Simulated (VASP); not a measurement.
# LuSb (CsCl type) (Pm-3m) in VASP: a series of runs

The runs below take LuSb (CsCl type) through single point, with PBEsol.

Everything below comes from runs of VASP 6.6.1. Logs are shortened: lines on timing, memory, paths and dates and some standing lists are left out, and cuts for length are marked.

### 1 The cell of the first run

It takes space group Pm-3m (No. 221, cubic). Conventional cell: a = 2.710 Å, b = 2.710 Å, c = 2.710 Å, α = 90.00°, β = 90.00°, γ = 90.00°. Lu (site symmetry m-3m) has 8 Sb at 2.35 Å and 6 Lu at 2.71 Å within 3.1 Å. Within 3.1 Å of Sb (site symmetry m-3m) lie 8 Lu at 2.35 Å and 6 Sb at 2.71 Å.

### 2 Single point, PBEsol (volume scaled by 0.4)

Contents of INCAR:

```
SYSTEM = LuSb
PREC = Accurate
ENCUT = 520
EDIFF = 1E-6
ISMEAR = -1
SIGMA = 0.05
LREAL = .False.
LASPH = .True.
NELM = 100
ALGO = Normal
ISIF = 2
LWAVE = .False.
LCHARG = .False.
GGA = PS
NBANDS = 22
```

Contents of KPOINTS:

```
regular mesh
0
Gamma
  11 11 11
  0 0 0
```

Contents of POSCAR:

```
LuSb
1.0
    2.7104590599      0.0000000000      0.0000000000
    0.0000000000      2.7104590599      0.0000000000
    0.0000000000      0.0000000000      2.7104590599
Lu Sb
1 1
Direct
    0.0000000000      0.0000000000      0.0000000000
    0.5000000000      0.5000000000      0.5000000000
```

Potentials or basis: VASP PAW PBE potentials, release 64 (Lu, Sb).

Started as:

```console
> cat potpaw_PBE.64/Lu/POTCAR potpaw_PBE.64/Sb/POTCAR > POTCAR
> mpirun -np 1 vasp_std > vasp.out
```

OUTCAR:

```text
SYSTEM = LuSb
   PREC = Accurate
   ENCUT = 520
   EDIFF = 1E-6
   ISMEAR = -1
   LREAL = .False.
   LASPH = .True.
   NELM = 100
   ISIF = 2
   GGA = PS

 ion  position               nearest neighbor table
   1  0.000  0.000  0.000-   2 2.35   2 2.35   2 2.35   2 2.35   2 2.35   2 2.35   2 2.35   2 2.35

   2  0.500  0.500  0.500-   1 2.35   1 2.35   1 2.35   1 2.35   1 2.35   1 2.35   1 2.35   1 2.35

  LATTYP: Found a simple cubic cell.
 ALAT       =     2.7104590599

  Lattice vectors:

 A1 = (   2.7104590599,   0.0000000000,   0.0000000000)
 A2 = (   0.0000000000,   2.7104590599,   0.0000000000)
 A3 = (   0.0000000000,   0.0000000000,   2.7104590599)

Analysis of symmetry for initial positions (statically):
=====================================================================
 Subroutine PRICEL returns:
 Original cell was already a primitive cell.

 Routine SETGRP: Setting up the symmetry group for a
 simple cubic supercell.

 Subroutine GETGRP returns: Found 48 space group operations
 (whereof 48 operations were pure point group operations)
 out of a pool of 48 trial point group operations.

The static configuration has the point symmetry O_h .

Analysis of symmetry for dynamics (positions and initial velocities):
=====================================================================
 Subroutine PRICEL returns:
 Original cell was already a primitive cell.

 Routine SETGRP: Setting up the symmetry group for a
 simple cubic supercell.

 Subroutine GETGRP returns: Found 48 space group operations
 (whereof 48 operations were pure point group operations)
 out of a pool of 48 trial point group operations.

The dynamic configuration has the point symmetry O_h .

 Subroutine INISYM returns: Found 48 space group operations
 (whereof 48 operations are pure point group operations),
 and found     1 'primitive' translations

----------------------------------------------------------------------------------------

                                     Primitive cell

  volume of cell :      19.9126

  direct lattice vectors                    reciprocal lattice vectors
     2.710459060  0.000000000  0.000000000     0.368941193  0.000000000  0.000000000
     0.000000000  2.710459060  0.000000000     0.000000000  0.368941193  0.000000000
     0.000000000  0.000000000  2.710459060     0.000000000  0.000000000  0.368941193

  length of vectors
     2.710459060  2.710459060  2.710459060     0.368941193  0.368941193  0.368941193

  position of ions in fractional coordinates (direct lattice)
     0.000000000  0.000000000  0.000000000
     0.500000000  0.500000000  0.500000000

  ion indices of the primitive-cell ions
   primitive index   ion index
                 1           1
                 2           2

----------------------------------------------------------------------------------------

 KPOINTS: regular mesh

Automatic generation of k-mesh.
 Grid dimensions read from file:
 generate k-points for:   11   11   11

 Generating k-lattice:

  Cartesian coordinates                     Fractional coordinates (reciprocal lattice)
     0.033540108  0.000000000  0.000000000     0.090909091  0.000000000  0.000000000
     0.000000000  0.033540108  0.000000000     0.000000000  0.090909091  0.000000000
     0.000000000  0.000000000  0.033540108     0.000000000  0.000000000  0.090909091

  Length of vectors
     0.033540108  0.033540108  0.033540108

  Shift w.r.t. Gamma in fractional coordinates (k-lattice)
     0.000000000  0.000000000  0.000000000

 Subroutine IBZKPT returns following result:
 ===========================================

 Found     56 irreducible k-points:

 Following reciprocal coordinates:
            Coordinates               Weight
  0.000000  0.000000  0.000000      1.000000
  0.090909  0.000000  0.000000      6.000000
  0.181818  0.000000  0.000000      6.000000
  0.272727  0.000000  0.000000      6.000000
  0.363636  0.000000  0.000000      6.000000
  0.454545  0.000000  0.000000      6.000000
[... 16 lines left out ...]
  0.181818  0.090909  0.090909     24.000000
  0.272727  0.090909  0.090909     24.000000
 [... further k-points ...]
   k-points           NKPTS =     56   k-points in BZ     NKDIM =     56   number of bands    NBANDS=     22
   number of dos      NEDOS =    301   number of ions     NIONS =      2
   total plane-waves  NPLWV =   8000
   dimension x,y,z NGX =    20 NGY =   20 NGZ =   20
   dimension x,y,z NGXF=    40 NGYF=   40 NGZF=   40
   ions per type =               1   1
   NGX,Y,Z   is equivalent  to a cutoff of  12.27, 12.27, 12.27 a.u.
   NGXF,Y,Z  is equivalent  to a cutoff of  24.53, 24.53, 24.53 a.u.
 SYSTEM =  LuSb
   PREC   = accura    normal or accurate (medium, high low for compatibility)
   ISTART =      0    job   : 0-new  1-cont  2-samecut
   ICHARG =      2    charge: 1-file 2-atom 10-const
   ISPIN  =      1    spin polarized calculation?
   LNONCOLLINEAR =      F non collinear calculations
   LSORBIT =      F    spin-orbit coupling
   LASPH  =      T    aspherical Exc in radial PAW
   ENCUT  =  520.0 eV  38.22 Ry    6.18 a.u.   5.04  5.04  5.04*2*pi/ulx,y,z
   NELM   =    100;   NELMIN=  2; NELMDL= -5     # of ELM steps
   EDIFF  = 0.1E-05   stopping-criterion for ELM
   LREAL  =      F    real-space projection
   EDIFFG = 0.1E-04   stopping-criterion for IOM
   NSW    =      0    number of steps for IOM
   IBRION =     -1    ionic relax: 0-MD 1-quasi-New 2-CG
   NFREE  =      0    steps in history (QN), initial steepest desc. (CG)
   ISIF   =      2    stress and relaxation
   ISYM   =      2    0-nonsym 1-usesym 2-fastsym
   POTIM  = 0.5000    time-step for ionic-motion
   TEBEG  =    0.0;   TEEND  =   0.0 temperature during run
   PSTRESS=    0.0 pullay stress
   NELECT =      30.0000    total number of electrons
   NUPDOWN=      -1.0000    fix difference up-down
   EMIN   =  10.00;   EMAX   =-10.00  energy-range for DOS
   EFERMI =   0.00;   METHOD = LEGACY
   ISMEAR =    -1;   SIGMA  =   0.05  broadening in eV -4-tet -1-fermi 0-gaus
   EFERMI_NEDOS =   21; number of points for ismear=-14 and -15
   IALGO  =     38    algorithm
   IMIX   =      4    mixing-type and parameters
     AMIX     =   0.40;   BMIX     =  1.00
     AMIX_MAG =   1.60;   BMIX_MAG =  1.00
  volume/ion in A,a.u.               =       9.96        67.19
  Fermi-wavevector in a.u.,A,eV,Ry     =   1.876747  3.546538 47.922159  3.522179
  Thomas-Fermi vector in A             =   2.921170
   LORBIT       =      0    0 simple, 1 ext, 2 COOP (PROOUT), +10 PAW based schemes
   GGA     = PS    functional components
   LHFCALC =     F    Hartree Fock is set to
   AEXX    =    0.0000 exact exchange contribution
   IVDW    =     0    specifies the selected vdW correction
   LEPSILON=     F    determine dielectric tensor
   LRPA    =     F    only Hartree local field effects (RPA)
 non-spin polarized calculation
  energy-cutoff  :      520.00
  volume of cell :       19.91
 maximum number of plane-waves:       546
   NGX = 11   NGY = 11   NGZ = 11

 number of electron      30.0000029 magnetization

 Free energy of the ion-electron system (eV)
  ---------------------------------------------------
  ext. energy  EPLUGINS =         0.00000000
  ---------------------------------------------------
  free energy    TOTEN  =         6.52476384 eV

  energy without entropy =        6.53620084  energy(sigma->0) =        6.53048234

 E-fermi :  17.6043     XC(G=0): -16.4429

 val. band max:       17.5879771875   @ k =   0.2727   0.0909   0.0000
 cond. band min:      17.6327922925   @ k =   0.4545   0.4545   0.1818
 fundamental gap:      0.0448151050
 Fermi energy:        17.6043202828

 k-point     1 :       0.0000    0.0000    0.0000
  band No.  band energies     occupation
      1     -38.5866      2.00000
      2      -8.9322      2.00000
      3      -8.9322      2.00000
      4      -8.9322      2.00000
      5       0.2887      2.00000
      6      12.1692      2.00000
[... 14 lines left out ...]
     21      32.2797      0.00000
     22      32.2797      0.00000

 k-point     2 :       0.0909    0.0000    0.0000
  band No.  band energies     occupation
      1     -38.5646      2.00000
      2      -9.2921      2.00000
      3      -8.8847      2.00000
      4      -8.8847      2.00000
      5       0.7318      2.00000
      6      12.1543      2.00000
[... 14 lines left out ...]
     21      30.0243      0.00000
     22      32.4928      0.00000

 k-point     3 :       0.1818    0.0000    0.0000
  band No.  band energies     occupation
      1     -38.5052      2.00000
      2     -10.1362      2.00000
      3      -8.7554      2.00000
      4      -8.7554      2.00000
      5       1.8446      2.00000
      6      12.1180      2.00000
[... 14 lines left out ...]
     21      28.0019      0.00000
     22      32.7676      0.00000

 k-point     4 :       0.2727    0.0000    0.0000
  band No.  band energies     occupation
      1     -38.4263      2.00000
      2     -11.0665      2.00000
      3      -8.5815      2.00000
      4      -8.5815      2.00000
      5       3.2923      2.00000
      6      11.8133      2.00000
[... 14 lines left out ...]
     21      29.3129      0.00000
     22      32.8773      0.00000

 k-point     5 :       0.3636    0.0000    0.0000
  band No.  band energies     occupation
      1     -38.3528      2.00000
      2     -11.8086      2.00000
      3      -8.4168      2.00000
      4      -8.4168      2.00000
      5       4.8995      2.00000
      6      10.5639      2.00000
[... 417 lines left out ...]
 k-point    22 :       0.0909    0.0909    0.0909
  band No.  band energies     occupation
      1     -38.5204      2.00000
      2      -9.3712      2.00000
      3      -9.0976      2.00000
      4      -9.0976      2.00000
      5       1.5695      2.00000
      6      12.1586      2.00000
[... 14 lines left out ...]
     21      30.5984      0.00000
     22      30.5984      0.00000

 k-point    23 :       0.1818    0.0909    0.0909
  band No.  band energies     occupation
      1     -38.4606      2.00000
      2     -10.0577      2.00000
      3      -9.1030      2.00000
      4      -8.9630      2.00000
      5       2.6000      2.00000
      6      12.0726      2.00000
[... 14 lines left out ...]
     21      28.9738      0.00000
     22      31.8832      0.00000

 k-point    24 :       0.2727    0.0909    0.0909
  band No.  band energies     occupation
      1     -38.3812      2.00000
      2     -10.9562      2.00000
      3      -8.9493      2.00000
      4      -8.7818      2.00000
      5       3.9290      2.00000
      6      11.6643      2.00000
[... 14 lines left out ...]
     21      29.6210      0.00000
     22      33.3881      0.00000

 [... further k-points ...]
[... 5 lines left out ...]
  --------------------------------------------------------------------------------------
  -------------------------------------------------------------------------------------
  Total       51.3247588     51.3247588     51.3247588      0.0000000      0.0000000     -0.0000000
  in kB     4129.6090966   4129.6090966   4129.6090966      0.0000000      0.0000000     -0.0000000
  external PRESSURE =    4129.6090966 kB  Pullay stress =       0.0000000 kB

 VOLUME and BASIS-vectors are now :
 -----------------------------------------------------------------------------
  energy-cutoff  :      520.00
  volume of cell :       19.91
      direct lattice vectors                 reciprocal lattice vectors
     2.710459060  0.000000000  0.000000000     0.368941193  0.000000000  0.000000000
     0.000000000  2.710459060  0.000000000     0.000000000  0.368941193  0.000000000
     0.000000000  0.000000000  2.710459060     0.000000000  0.000000000  0.368941193

 POSITION                                       TOTAL-FORCE (eV/Angst)
 -----------------------------------------------------------------------------------
      0.00000      0.00000      0.00000         0.000000      0.000000      0.000000
      1.35523      1.35523      1.35523         0.000000      0.000000      0.000000
 -----------------------------------------------------------------------------------
    total drift:                                0.000000      0.000000      0.000000

  FREE ENERGIE OF THE ION-ELECTRON SYSTEM (eV)
  ---------------------------------------------------
  free  energy   TOTEN  =         6.5247638367 eV

  energy  without entropy=        6.5362008397  energy(sigma->0) =        6.53048234
```

Run time: 21 s. Hardware: 1 thread of Intel Xeon Platinum 8259CL at 2.50GHz (Skylake/Cascade Lake), shared host; peak memory 0.15 GiB.

What came out:

| Quantity | Value |
| --- | --- |
| Free energy | 6.5248 eV |
| Pressure | 413.0 GPa |
| Band gap on the k mesh | zero (band 15 reaches 23.00 eV, above the bottom of band 16 at 15.42 eV) |

Caveat: the PAW data sets were made with another functional, which shifts forces and pressure a little; spin-orbit coupling is left out, which moves the levels of the heavy elements.

### 3 Single point, PBEsol (volume scaled by 0.4)

Contents of INCAR:

```
PREC = Accurate
ENCUT = 520
EDIFF = 1E-6
ISMEAR = -1
SIGMA = 0.05
LREAL = F
LASPH = T
NELM = 100
ALGO = Normal
ISIF = 2
LWAVE = F
LCHARG = F
GGA = PS
NBANDS = 22
```

Contents of KPOINTS:

```
Automatic mesh
0
Gamma
  11 11 11
```

POSCAR is that of step 2.

Potentials or basis: VASP PAW PBE potentials, release 64 (Lu, Sb).

Started as:

```console
> cat potpaw_PBE.64/Lu/POTCAR potpaw_PBE.64/Sb/POTCAR > POTCAR
> mpirun -np 1 vasp_std > vasp.out
```

It took 21 s on 1 thread of Intel Xeon Platinum 8259CL at 2.50GHz (Skylake/Cascade Lake), shared host; peak memory 0.15 GiB.

The run converged. Its results:

- Free energy: 6.5248 eV
- Pressure: 413.0 GPa
- Band gap on the k mesh: zero (band 15 reaches 23.00 eV, above the bottom of band 16 at 15.42 eV)

Levels at points of the mesh, in eV from the Fermi level:
```tsv
k point	band 11	band 12	band 13	band 14	band 15	band 16	band 17	band 18	band 19	band 20
(0.00, 0.00, 0.00)	-5.30	-5.29	-4.19	-4.19	5.39	5.39	5.39	7.05	7.05	7.05
```

Caveat: the PAW data sets were made with another functional, which shifts forces and pressure a little; spin-orbit coupling is left out, which moves the levels of the heavy elements.

### 4 Single point, PBEsol (volume scaled by 0.45)

Contents of INCAR:

```
SYSTEM = LuSb
PREC = Accurate
ENCUT = 520
EDIFF = 1E-6
ISMEAR = -1
SIGMA = 0.05
LREAL = .FALSE.
LASPH = .TRUE.
NELM = 80
ALGO = Normal
ISIF = 2
LWAVE = .FALSE.
LCHARG = .FALSE.
GGA = PS
NBANDS = 22
```

Contents of KPOINTS:

```
Automatic mesh
0
G
  11 11 11
  0 0 0
```

Contents of POSCAR:

```
LuSb
1.0
    2.8189910217      0.0000000000      0.0000000000
    0.0000000000      2.8189910217      0.0000000000
    0.0000000000      0.0000000000      2.8189910217
Lu Sb
1 1
Direct
    0.0000000000      0.0000000000      0.0000000000
    0.5000000000      0.5000000000      0.5000000000
```

Started as:

```console
> cat potpaw_PBE.64/Lu/POTCAR potpaw_PBE.64/Sb/POTCAR > POTCAR
> mpirun -np 1 vasp_std > vasp.out
```

Run time: 23 s. Hardware: 1 thread of Intel Xeon Platinum 8259CL at 2.50GHz (Skylake/Cascade Lake), shared host; peak memory 0.17 GiB.

It converged, with:

* Free energy: 1.2411 eV
* Pressure: 278.2 GPa
* Band gap on the k mesh: zero (band 15 reaches 19.82 eV, above the bottom of band 16 at 13.82 eV)

Levels at points of the mesh, in eV from the Fermi level:
| k point | band 13 | band 14 | band 15 | band 16 | band 17 | band 18 |
| --- | --- | --- | --- | --- | --- | --- |
| (0.00, 0.00, 0.00) | -3.41 | -3.41 | 4.29 | 4.29 | 4.29 | 6.73 |

Caveat: the PAW data sets were made with another functional, which shifts forces and pressure a little; spin-orbit coupling is left out, which moves the levels of the heavy elements.

### 5 Single point, PBEsol (volume scaled by 0.55)

INCAR, as its differences from that of step 4:

```diff
@@ -8,3 +8,3 @@
 LASPH = .TRUE.
-NELM = 80
+NELM = 100
 ALGO = Normal
```

KPOINTS is that of step 4.

Contents of POSCAR:

```
LuSb
1.0
    3.0140034927      0.0000000000      0.0000000000
    0.0000000000      3.0140034927      0.0000000000
    0.0000000000      0.0000000000      3.0140034927
Lu Sb
1 1
Direct
    0.0000000000      0.0000000000      0.0000000000
    0.5000000000      0.5000000000      0.5000000000
```

Started as:

```console
> cat potpaw_PBE.64/Lu/POTCAR potpaw_PBE.64/Sb/POTCAR > POTCAR
> mpirun -np 1 vasp_std > vasp.out
```

It took 22 s on 1 thread of Intel Xeon Platinum 8259CL at 2.50GHz (Skylake/Cascade Lake), shared host; peak memory 0.17 GiB.

It converged, with:

```yaml
Free_energy: -4.9725 eV
Pressure: 138.9 GPa
Band_gap_on_the_k_mesh: zero (band 15 reaches 15.33 eV, above the bottom of band 16 at 11.34 eV)
```

Levels at points of the mesh, in eV from the Fermi level:
```csv
k point,band 13,band 14,band 15,band 16,band 17,band 18
"(0.00, 0.00, 0.00)",-2.36,-2.36,2.84,2.84,2.84,6.08
```

Caveat: the PAW data sets were made with another functional, which shifts forces and pressure a little; spin-orbit coupling is left out, which moves the levels of the heavy elements.

### 6 Overview

```tsv
cell	gap on the mesh (eV)	pressure (GPa)
a = 2.710 Å, 2 atoms	none	413.0
a = 2.819 Å, 2 atoms	none	278.2
a = 3.014 Å, 2 atoms	none	138.9
```

Alike in all rows: task single point; level PBEsol; potentials or basis VASP PAW PBE potentials, release 64 (Lu, Sb); no spin polarisation; k mesh 11 × 11 × 11; cutoff (eV) 520; smearing fermi-dirac 0.05 eV.

Caveats: the PAW data sets were made with another functional, which shifts forces and pressure a little; spin-orbit coupling is left out, which moves the levels of the heavy elements.

Total energies depend on the potentials used, so only differences within one code and one set of settings carry meaning.
